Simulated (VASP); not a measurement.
Method: PBE GGA, VASP's PBE PAW potentials (set 64) (plane waves; VASP).

The input files of a VASP run:

File KPOINTS:
```
Automatic mesh
0
Gamma
7 7 7
0 0 0
```

### INCAR
```
SYSTEM = In2Au
PREC = Accurate
ENCUT = 400
EDIFF = 1E-6
NELM = 100
ALGO = All
LREAL = .FALSE.
LASPH = .TRUE.
ISMEAR = 1
SIGMA = 0.1
GGA = PE
LMAXMIX = 6
LWAVE = .FALSE.
LCHARG = .FALSE.
ISIF = 2
```

### POSCAR
```
In2Au
1
    0.0000000000     3.2879900000     3.2879900000
    3.2879900000     0.0000000000     3.2879900000
    3.2879900000     3.2879900000     0.0000000000
In Au
2 1
Direct
  0.7500000000   0.7500000000   0.7500000000
  0.2500000000   0.2500000000   0.2500000000
  0.0000000000   0.0000000000   0.0000000000
```

POTCAR, in this order: In_d Au (PBE.64 set). Program: vasp_std.

Output of the run:

### OSZICAR
```
       N       E                     dE             d eps       ncg     rms           ort
DAV:   1     0.305191022531E+03    0.30519E+03   -0.16020E+04   440   0.194E+03
DAV:   2     0.165751700457E+02   -0.28862E+03   -0.28213E+03   440   0.439E+02
DAV:   3    -0.893250058493E+01   -0.25508E+02   -0.25124E+02   440   0.153E+02
DAV:   4    -0.959683122528E+01   -0.66433E+00   -0.66299E+00   440   0.265E+01
DAV:   5    -0.962859056312E+01   -0.31759E-01   -0.31752E-01   440   0.483E+00
SDA:   6    -0.770681667667E+01    0.19218E+01   -0.31752E-01   440   0.902E+01   0.000E+00
CGA:   7    -0.894433256657E+01   -0.12375E+01   -0.12820E+01   440   0.215E+00   0.845E-01
CGA:   8    -0.900550745636E+01   -0.61175E-01   -0.60948E-01   440   0.656E-01   0.216E-02
CGA:   9    -0.901981463648E+01   -0.14307E-01   -0.14309E-01   440   0.322E-01  -0.221E-03
CGA:  10    -0.902831090660E+01   -0.84963E-02   -0.84711E-02   440   0.290E-02   0.362E-03
CGA:  11    -0.902941756331E+01   -0.11067E-02   -0.11021E-02   440   0.830E-03   0.270E-04
CGA:  12    -0.902957951725E+01   -0.16195E-03   -0.16118E-03   440   0.180E-03  -0.228E-04
CGA:  13    -0.902963239752E+01   -0.52880E-04   -0.51659E-04   440   0.666E-04   0.169E-04
CGA:  14    -0.902965730211E+01   -0.24905E-04   -0.25355E-04   440   0.255E-04  -0.384E-05
CGA:  15    -0.902966507543E+01   -0.77733E-05   -0.78350E-05   440   0.105E-04  -0.741E-06
SDA:  16    -0.902966698318E+01   -0.19078E-05   -0.20734E-05   440   0.375E-05   0.345E-05
SDA:  17    -0.902966855679E+01   -0.15736E-05   -0.18091E-05   440   0.393E-05  -0.993E-06
SDA:  18    -0.902966899406E+01   -0.43727E-06   -0.57480E-06   440   0.697E-06   0.111E-05
   1 F= -.90296690E+01 E0= -.90290894E+01  d E =-.173869E-02
```

File OUTCAR:
```
------------------------ aborting loop because EDIFF is reached ----------------------------------------
  FORCE on cell =-STRESS in cart. coord.  units (eV):
  Direction    XX          YY          ZZ          XY          YZ          ZX
  --------------------------------------------------------------------------------------
  Total        1.6458540      1.6458540      1.6458540      0.0000000     -0.0000000     -0.0000000
  in kB       37.0920144     37.0920144     37.0920144      0.0000000     -0.0000000     -0.0000000
  external PRESSURE =      37.0920144 kB  Pullay stress =       0.0000000 kB
  volume of cell :       71.09
      direct lattice vectors                 reciprocal lattice vectors
     0.000000000  3.287990000  3.287990000    -0.152068589  0.152068589  0.152068589
     3.287990000  0.000000000  3.287990000     0.152068589 -0.152068589  0.152068589
     3.287990000  3.287990000  0.000000000     0.152068589  0.152068589 -0.152068589
 POSITION                                       TOTAL-FORCE (eV/Angst)
 -----------------------------------------------------------------------------------
      4.93199      4.93199      4.93199         0.000000      0.000000     -0.000000
      1.64400      1.64400      1.64400        -0.000000     -0.000000      0.000000
      0.00000      0.00000      0.00000        -0.000000     -0.000000     -0.000000
 -----------------------------------------------------------------------------------
    total drift:                                0.000000     -0.000000      0.000000
  FREE ENERGIE OF THE ION-ELECTRON SYSTEM (eV)
  ---------------------------------------------------
  free  energy   TOTEN  =        -9.0296689941 eV

  energy  without entropy=       -9.0279303089  energy(sigma->0) =       -9.02908943
```
(Selected blocks of OUTCAR.)

The structure comes from a computed database's In2Au entry (Fm-3m); how it stands against other phases isn't given here. The cell was not relaxed at this level. The run is one of a series of settings (ALGO = All against the base run), some of them coarse on purpose. The electron count is odd and the run is not spin-polarised, which forces a metal.
